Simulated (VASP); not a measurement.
Data:

```xyz
81
Lattice="0.0000 9.5407 9.5407 9.5407 0.0000 9.5407 9.5407 9.5407 0.0000" Properties=species:S:1:pos:R:3 pbc="T T T"
Mg     1.5901     1.5901     1.5901
Mg     4.7704     4.7704     4.7704
Mg     4.7704     4.7704     1.5901
Mg     7.9775     7.9572     4.7448
Mg     7.9506     7.9506     1.5901
Mg    11.1434    11.1226     4.8099
Mg     4.7704     1.5901     4.7704
Mg     7.9506     4.7704     7.9506
Mg     7.9506     4.7704     4.7704
Mg    11.1524     7.9295     7.9524
Mg    11.0964     7.9842     4.7480
Mg    14.3111    11.1308     7.9506
Mg     7.9506     1.5901     7.9506
Mg    11.1308     4.7704    11.1308
Mg    11.1308     4.7704     7.9506
Mg    14.3111     7.9506    11.1308
Mg    14.3111     7.9506     7.9506
Mg    17.4913    11.1308    11.1308
Mg     1.5901     4.7704     4.7704
Mg     4.7704     7.9506     7.9506
Mg     4.7704     7.9506     4.7704
Mg     7.9221    11.1472     7.9582
Mg     7.9458    11.1735     4.7740
Mg    11.1308    14.3111     7.9506
Mg     4.7704     4.7704     7.9506
Mg     7.9506     7.9506    11.1308
Mg     7.9238     7.9112     7.9187
Mg    11.1308    11.1308    11.1308
Mg    11.1004    11.1209     7.9211
Mg    14.3111    14.3111    11.1308
Mg     9.5504     9.4966     6.3758
Mg     7.9506     4.7704    11.1308
Mg    11.1308     7.9506    14.3111
Mg    11.1308     7.9506    11.1308
Mg    14.3111    11.1308    14.3111
Mg    14.3111    11.1308    11.1308
Mg    17.4913    14.3111    14.3111
Mg     1.5901     7.9506     7.9506
Mg     4.7704    11.1308    11.1308
Mg     4.7704    11.1308     7.9506
Mg     7.9506    14.3111    11.1308
Mg     7.9506    14.3111     7.9506
Mg    11.1308    17.4913    11.1308
Mg     4.7704     7.9506    11.1308
Mg     7.9506    11.1308    14.3111
Mg     7.9506    11.1308    11.1308
Mg    11.1308    14.3111    14.3111
Mg    11.1308    14.3111    11.1308
Mg    14.3111    17.4913    14.3111
Mg     7.9506     7.9506    14.3111
Mg    11.1308    11.1308    17.4913
Mg    11.1308    11.1308    14.3111
Mg    14.3111    14.3111    17.4913
Mg    14.3111    14.3111    14.3111
Mg    17.4913    17.4913    17.4913
Si     0.0000     0.0000     0.0000
Si     3.1802     3.1802     0.0000
Si     6.3605     6.3605     0.0000
Si     3.1802     0.0000     3.1802
Si     6.3605     3.1802     3.1802
Si     9.5407     6.3605     3.1802
Si     6.3605     0.0000     6.3605
Si     9.5407     3.1802     6.3605
Si    12.7210    15.9012    15.9012
Si     0.0000     3.1802     3.1802
Si     3.1802     6.3605     3.1802
Si     6.3605     9.5407     3.1802
Si     3.1802     3.1802     6.3605
Si     6.3605     6.3605     6.3605
Si     6.3605     3.1802     9.5407
Si     9.5407     6.3605     9.5407
Si    12.7210     9.5407     9.5407
Si     0.0000     6.3605     6.3605
Si     3.1802     9.5407     6.3605
Si    15.9012    12.7210    15.9012
Si     3.1802     6.3605     9.5407
Si     6.3605     9.5407     9.5407
Si     9.5407    12.7210     9.5407
Si     6.3605     6.3605    12.7210
Si     9.5407     9.5407    12.7210
Si    12.7210    12.7210    12.7210
```
Cell charge +1.

These are PBE GGA, VASP's PBE PAW potentials (set 64) (plane waves; VASP) values and carry that method's errors. Run with PREC = Normal, LREAL = Auto, ISYM = 0, NELECT = 213.0, EDIFF = 1E-5, 400 eV cut-off, 1×1×1 Γ-centred mesh, Gaussian smearing of 0.050 eV, potentials Mg Si. The cell's moment is fixed (NUPDOWN = 1).

The cell is charged, with a uniform compensating background. The supercell is sampled at Γ alone, which is coarse: total energies, pressure and levels can be off, energies of defects by several tenths of an eV. The run has a spin-polarised start.

Q: The ions are relaxed. Predict the relaxed structure.

A: 
```xyz
81
Lattice="0.0000 9.5407 9.5407 9.5407 0.0000 9.5407 9.5407 9.5407 0.0000" Properties=species:S:1:pos:R:3 pbc="T T T"
Mg     1.5859     1.5865     1.5709
Mg     4.7686     4.7688     4.7581
Mg     4.7703     4.7708     1.5888
Mg     7.8747     7.8714     4.6893
Mg     7.9540     7.9556     1.5623
Mg    11.2058    11.2031     4.7054
Mg     4.7939     1.5871     4.7741
Mg     7.9526     4.7423     7.9444
Mg     7.9556     4.7472     4.7716
Mg    11.2106     7.8705     8.0291
Mg    11.2011     7.8765     4.6880
Mg    14.3321    11.1281     7.9468
Mg     7.9531     1.5856     7.9482
Mg    11.1403     4.7696    11.1316
Mg    11.1268     4.7442     7.9450
Mg    14.3117     7.9435    11.1320
Mg    14.3368     7.9552     7.9456
Mg    17.4970    11.1274    11.1096
Mg     1.5872     4.7926     4.7752
Mg     4.7432     7.9522     7.9443
Mg     4.7481     7.9562     4.7723
Mg     7.8686    11.2091     8.0300
Mg     7.8738    11.2114     4.6986
Mg    11.1275    14.3343     7.9473
Mg     4.7701     4.7699     7.9599
Mg     7.9547     7.9551    11.1513
Mg     7.8637     7.8628     8.0250
Mg    11.1265    11.1282    11.1523
Mg    11.2007    11.2069     8.0241
Mg    14.3110    14.3109    11.1291
Mg     9.5326     9.5313     6.3671
Mg     7.9415     4.7692    11.1321
Mg    11.1286     7.9531    14.3139
Mg    11.1266     7.9551    11.1543
Mg    14.2893    11.1274    14.3152
Mg    14.3111    11.1394    11.1306
Mg    17.4958    14.3367    14.3155
Mg     1.5863     7.9539     7.9471
Mg     4.7706    11.1393    11.1299
Mg     4.7446    11.1273     7.9466
Mg     7.9408    14.3102    11.1294
Mg     7.9538    14.3350     7.9460
Mg    11.1275    17.4952    11.1024
Mg     4.7701     7.9419    11.1315
Mg     7.9533    11.1280    14.3136
Mg     7.9539    11.1261    11.1538
Mg    11.1245    14.2894    14.3126
Mg    11.1399    14.3092    11.1291
Mg    14.3329    17.4982    14.3134
Mg     7.9526     7.9544    14.3135
Mg    11.1268    11.1269    17.4893
Mg    11.1285    11.1286    14.3129
Mg    14.3099    14.3124    17.5010
Mg    14.3102    14.3118    14.2992
Mg    17.4951    17.4954    17.4876
Si     9.5406     9.5414    19.0745
Si    12.7179     3.1787     9.5394
Si    15.9022     6.3641     9.5386
Si     3.1991     9.5444    12.7017
Si     6.3625    12.7182    12.7204
Si     9.5410    15.8817    12.6952
Si     6.3671     9.5412    15.9017
Si     9.5408    12.7134    15.9013
Si    12.7362    15.8885    15.8956
Si     9.5445     3.1938    12.7054
Si    12.7188     6.3626    12.7210
Si    15.8854     9.5439    12.7009
Si     3.2002     3.1969     6.3647
Si     6.3370     6.3381     6.3528
Si     6.3636     3.1777     9.5399
Si     9.5400     6.3406     9.5584
Si    12.7411     9.5401     9.5587
Si     9.5415     6.3682    15.9019
Si    12.7130     9.5408    15.9015
Si    15.8796    12.7417    15.9037
Si     3.1784     6.3622     9.5387
Si     6.3383     9.5352     9.5588
Si     9.5389    12.7397     9.5594
Si     6.3634     6.3622    12.7217
Si     9.5408     9.5414    12.7273
Si    12.7194    12.7186    12.7215
```
Cell charge +1. The cell ends with 1.00 μB, on the first 30 sites 0.00 0.00 0.00 0.01 0.00 0.00 0.00 0.00 0.00 0.00 0.01 0.00 0.00 0.00 0.00 0.00 0.00 0.00 0.00 0.00 0.00 0.01 0.00 0.00 0.00 0.00 0.00 0.00 0.01 0.00 μB.

Q: How much energy does the relaxation gain?

A: The energy (σ→0) changes by -4.8 meV/atom, in 7 ionic steps.

The cell is a supercell with a defect, built from a database entry that may be metastable or hypothetical: Mg_Si, charge +1.
